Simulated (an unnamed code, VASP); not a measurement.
# SnPtSe3S (1T-PtSe2 under 1T-SnSSe, AA'): VASP beside the unnamed code, part 2 of 2

Wanted: the spread between two codes on one cell, functional and k mesh. Of the first pair: The structure shown is the start of the unnamed-code relaxation below; VASP solves that cell, so the two are compared at the walk's first step.

VASP 6.6.1 and the unnamed code.

So far: The starting structure; the unnamed code: relaxation, PBE with D3(BJ); VASP: single point, PBE with D3(BJ), start cell, pair 1.

### Step 3. VASP: single point, PBE with D3(BJ), start cell, pair 1 (continued)

Level of this step: PBE with D3(BJ); plane waves and PAW (Se, Pt, Sn_d, S) (VASP).

Numbers of over 12 decimals in the logs are rounded to 6 here.

Parts of OUTCAR (step 3):

```text
ion  position               nearest neighbor table
   1  0.667  0.333  0.419-   4 2.45   4 2.45   4 2.45
   2  0.333  0.667  0.469-   4 2.45   4 2.45   4 2.45
   3  0.667  0.333  0.536-   5 2.46   5 2.46   5 2.46
   4  0.000  0.000  0.444-   2 2.45   1 2.45   1 2.45   2 2.45   1 2.45   2 2.45
   5  0.333  0.667  0.561-   6 2.35   6 2.35   6 2.35   3 2.46   3 2.46   3 2.46
   6  0.000  0.000  0.581-   5 2.35   5 2.35   5 2.35

  LATTYP: Found a hexagonal cell.
 ALAT       =     3.7675000000
 C/A-ratio  =    12.1607402787

 Subroutine GETGRP returns: Found  6 space group operations
 (whereof  6 operations were pure point group operations)

The static configuration has the point symmetry C_3v.

 Found     19 irreducible k-points:

   k-points           NKPTS =     19   k-points in BZ     NKDIM =     19   number of bands    NBANDS=     30

   dimension x,y,z NGX =    28 NGY =   28 NGZ =  300
   dimension x,y,z NGXF=    56 NGYF=   56 NGZF=  600

   ENCUT  =  400.0 eV  29.40 Ry    5.42 a.u.   6.14  6.14 74.71*2*pi/ulx,y,z

   NELECT =      48.0000    total number of electrons

 k-points in reciprocal lattice and weights: Automatic mesh
   0.00000000  0.00000000  0.00000000       0.007
   0.08333333  0.00000000  0.00000000       0.042
   0.16666667  0.00000000  0.00000000       0.042
   0.25000000  0.00000000  0.00000000       0.042
   0.33333333  0.00000000  0.00000000       0.042
   0.41666667  0.00000000  0.00000000       0.042
   0.50000000  0.00000000  0.00000000       0.021
   0.08333333  0.08333333  0.00000000       0.042
   0.16666667  0.08333333  0.00000000       0.083
[...]
0.33333333  0.25000000  0.00000000       0.083
   0.33333333  0.33333333  0.00000000       0.014

 dipolmoment           0.000000      0.000000     -0.023733 electrons x Angstroem

 average (electrostatic) potential at core
       1 -61.1863       2 -61.2352       3 -60.9289       4 -77.3776       5-110.3901
       6 -94.4559

 E-fermi :  -2.1774

 k-point     1 :       0.0000    0.0000    0.0000
  band No.  band energies     occupation
    ...
     20      -4.6495      2.00000
     21      -3.8839      2.00000
     22      -3.4281      2.00000
     23      -3.3200      2.00000
     24      -3.3200      2.00000
     25      -1.8308      0.00195
     26      -0.3711      0.00000
     27       0.2171      0.00000
     28       0.2172      0.00000
     29       1.0004      0.00000
    ...

 k-point     2 :       0.0833    0.0000    0.0000
  band No.  band energies     occupation
    ...
     20      -4.3713      2.00000
     21      -4.1517      2.00000
     22      -3.3357      2.00000
     23      -3.2807      2.00000
     24      -3.0865      2.00000
     25      -1.4350      0.00000
     26      -0.3248      0.00000
     27      -0.1440      0.00000
     28       0.0829      0.00000
     29       0.8998      0.00000
    ...

 k-point     3 :       0.1667    0.0000    0.0000
  band No.  band energies     occupation
    ...
     20      -4.2795      2.00000
     21      -3.8732      2.00000
     22      -3.4690      2.00000
     23      -3.2237      2.00000
     24      -2.7788      1.99999
     25      -1.2328      0.00000
     26      -0.9223      0.00000
     27      -0.1319      0.00000
     28       0.1237      0.00000
     29       1.4720      0.00000
    ...

 Edisp (eV)   -2.05807

  Total      18.32051    18.32051    14.64533     0.00000     0.00000     0.00000
  in kB      52.11918    52.11919    41.66383     0.00000     0.00000     0.00000
  external pressure =       48.63 kB  Pullay stress =        0.00 kB

  energy-cutoff  :      400.00
  volume of cell :      563.18
      direct lattice vectors                 reciprocal lattice vectors
     3.767500000  0.000000000  0.000000000     0.265428003  0.153244915  0.000000000
    -1.883750000  3.262751000  0.000000000     0.000000000  0.306489830  0.000000000
     0.000000000  0.000000000 45.815589000     0.000000000  0.000000000  0.021826632

 POSITION                                       TOTAL-FORCE (eV/Angst)
 -----------------------------------------------------------------------------------
      1.88375      1.08758     19.20000        -0.000000     -0.000000     -1.980815
      0.00000      2.17517     21.46772         0.000000      0.000000      1.981012
      1.88375      1.08758     24.56772         0.000000     -0.000000     -5.478670
      0.00000      0.00000     20.33386        -0.000000      0.000000      0.148054
      0.00000      2.17517     25.72116        -0.000000      0.000000      0.086042
      0.00000      0.00000     26.61559        -0.000000      0.000000      5.244377
 -----------------------------------------------------------------------------------
    total drift:                                0.000000      0.000025      0.002067

  FREE ENERGIE OF THE ION-ELECTRON SYSTEM (eV)
  ---------------------------------------------------
  free  energy   TOTEN  =       -25.6626719729 eV

  energy  without entropy=      -25.6626584825  energy(sigma->0) =      -25.66266523

 vacuum level on the upper side and lower side of the slab         2.385         2.735

 total charge
# of ion       s       p       d       tot
------------------------------------------
    1        1.477   2.291   0.075   3.842
    2        1.478   2.286   0.077   3.841
    3        1.481   2.510   0.055   4.046
    4        0.717   0.802   8.069   9.588
    5        1.041   1.344  10.307  12.692
    6        1.360   2.507   0.000   3.867
--------------------------------------------------
tot          7.553  11.739  18.584  37.876

[... 3 further parts left out ...]
```

### Step 4. Differences

Known differences besides the potentials themselves: the unnamed code cuts the interaction across the vacuum, VASP repeats the sheet with a dipole correction (LDIPOL); the data sets hold 86 valence electrons in the unnamed code (on its default PAW (the set named soft_2) files) and 48 in VASP; the cutoff is 420 eV in the unnamed code and 400 eV in VASP. Total energies have different zeros and are not compared.

Forces (eV/Å; atoms numbered as in POSCAR):

```csv
atom,"unnamed code x, y, z","VASP x, y, z"
Se1,"0.000, 0.000, -1.975","0.000, 0.000, -1.981"
Se2,"0.000, 0.000, 1.976","0.000, 0.000, 1.981"
Se3,"0.000, 0.000, -5.460","0.000, 0.000, -5.479"
Pt4,"0.000, 0.000, 0.148","0.000, 0.000, 0.148"
Sn5,"0.000, 0.000, 0.060","0.000, 0.000, 0.086"
S6,"0.000, 0.000, 5.251","0.000, 0.000, 5.244"
```

The forces differ by 8.0 meV/Å r.m.s., which is 0.4 % of the r.m.s. force of 1.906 eV/Å (both taken over all components). Where the cell holds vacuum, a pressure given here is an average over it and none of the material.

### Step 5. The unnamed code: relaxation, PBE with D3(BJ)

This run makes the geometry at which the two programs are then compared.

The structure compared here is the end of the unnamed-code relaxation.

This is the run of step 2 again, met here at its other cell.

### Step 6. VASP: single point, PBE with D3(BJ), relaxed cell, pair 2

The same cell, functional, mesh and smearing now go to VASP, with its own data sets.

Input file INCAR:

```
SYSTEM = SnPtSe3S
PREC = Accurate
ENCUT = 400
EDIFF = 1E-06
NELM = 120
ISMEAR = -1
SIGMA = 0.05
LREAL = .FALSE.
ALGO = Normal
GGA = PE
IVDW = 12
NBANDS = 30
LASPH = .TRUE.
LORBIT = 11
LWAVE = .FALSE.
LCHARG = .FALSE.
ISIF = 2
LDIPOL = .TRUE.
IDIPOL = 3
DIPOL = 0.5 0.5 0.502
LVHAR = .TRUE.
GGA_COMPAT = .FALSE.
EFERMI = MIDGAP
NELMDL = -8
KPAR = 2
```

Input file POSCAR:

```
SnPtSe3S
1.0
    3.7395384499      0.0000000000      0.0000000000
   -1.8697692249      3.2385352960      0.0000000000
    0.0000000000      0.0000000000     45.8155888172
Se Pt Sn S
3 1 1 1
Direct
    0.6666666667      0.3333333333      0.4117453902
    0.3333333333      0.6666666667      0.4685901387
    0.6666666667      0.3333333333      0.5287925064
    0.0000000000      0.0000000000      0.4404317199
    0.3333333333      0.6666666667      0.5642991026
    0.0000000000      0.0000000000      0.5961656447
```

Input file KPOINTS:

```
Automatic mesh
0
Gamma
12 12 1
0 0 0
```

PAW data sets: Se, Pt, Sn_d and S (PBE family, release 64).

Launch:

```console
$ mpirun -np 2 vasp_std
```

What it wrote:

```text
[... set-up lines as in an earlier step ...]
 entering main loop
       N       E                     dE             d eps       ncg     rms          rms(c)
DAV:   1     0.363054093037E+03    0.36305E+03   -0.15914E+04  1316   0.100E+03
DAV:   2     0.209871987562E+02   -0.34207E+03   -0.33015E+03  1616   0.230E+02
DAV:   3    -0.262047276877E+02   -0.47192E+02   -0.46395E+02  1390   0.102E+02
DAV:   4    -0.279069986844E+02   -0.17023E+01   -0.16849E+01  1524   0.234E+01
[...]
DAV:  26    -0.267042359058E+02   -0.24350E-05   -0.73055E-08   888   0.833E-04    0.100E-03
DAV:  27    -0.267042380238E+02   -0.21180E-05   -0.83809E-08   822   0.120E-03    0.549E-04
DAV:  28    -0.267042389296E+02   -0.90580E-06   -0.42402E-08   816   0.848E-04
   1 F= -.28698617E+02 E0= -.28696700E+02  d E =-.383546E-02
```

OUTCAR, selected parts (step 6):

```text
 Edisp (eV)   -1.99438

  Total      -0.06457    -0.06457    -0.03000    -0.00000    -0.00000     0.00000
  in kB      -0.18644    -0.18644    -0.08663    -0.00000    -0.00000     0.00000
  external pressure =       -0.15 kB  Pullay stress =        0.00 kB

 POSITION                                       TOTAL-FORCE (eV/Angst)
 -----------------------------------------------------------------------------------
      1.86977      1.07951     18.86436        -0.000000      0.000000      0.000294
     -0.00000      2.15902     21.46873        -0.000000      0.000000      0.000038
      1.86977      1.07951     24.22694         0.000000     -0.000000     -0.013115
      0.00000      0.00000     20.17864         0.000000     -0.000000     -0.001400
     -0.00000      2.15902     25.85370         0.000000     -0.000000      0.014029
      0.00000      0.00000     27.31368         0.000000     -0.000000      0.000155
 -----------------------------------------------------------------------------------
    total drift:                               -0.000000     -0.000001      0.002470

  FREE ENERGIE OF THE ION-ELECTRON SYSTEM (eV)
  ---------------------------------------------------
  free  energy   TOTEN  =       -28.6986174741 eV

  energy  without entropy=      -28.6947820177  energy(sigma->0) =      -28.69669975

[... 1 part as in an earlier step ...]

[... 2 further parts left out ...]
[key lines of the parts left out:]
E-fermi :  -2.7702
```

### Step 7. Differences

What differs besides the data sets and the points named for the pairs above, as far as they apply: the data sets hold 86 valence electrons in the unnamed code (on its default PAW (the set named soft_2) files) and 48 in VASP. Total energies have different zeros and are not compared.

Compared:

```csv
quantity,unnamed code,VASP,difference
gap on the k mesh (eV),0.214,0.210,+0.003
```

The largest component of a force difference here is 14 meV/Å. A gap on the mesh is an upper bound, since the band edges may lie between its points; neither run holds spin-orbit coupling, which can move the band edges of a compound of Pt. Where the cell holds vacuum, a pressure given here is an average over it and none of the material.

### Step 8. What came out

* r.m.s. force difference (single point, PBE with D3(BJ), start cell, pair 1): 0.42 % of the r.m.s. force
* difference in gap on the k mesh (single point, PBE with D3(BJ), relaxed cell, pair 2): 0.0035 eV

**Reading.** The r.m.s. force difference is 0.42 % of the r.m.s. force (single point, PBE with D3(BJ), start cell, pair 1), within the 3 % picked in this series as the mark of a large difference. The data sets hold unlike numbers of valence electrons (86 in the unnamed code and 48 in VASP), so part of the differences may come from the potentials. How closely two codes agree says nothing of how well the functional describes the real material.

[Lines on the potential files, build, host, timing and source positions are cut from VASP's logs without a mark.]

[Logs are printed without paths, hosts, clocks, repeated set-up lines and the standing remarks that a program may print on its own settings, such as how far it seeks lower states.]

[Hosts, paths, dates, database ids (printed as entryN), source tags and the programs' standing remarks are cut or masked in the printed files.]

[VASP runs that did not converge can be left out without a line of their own.]
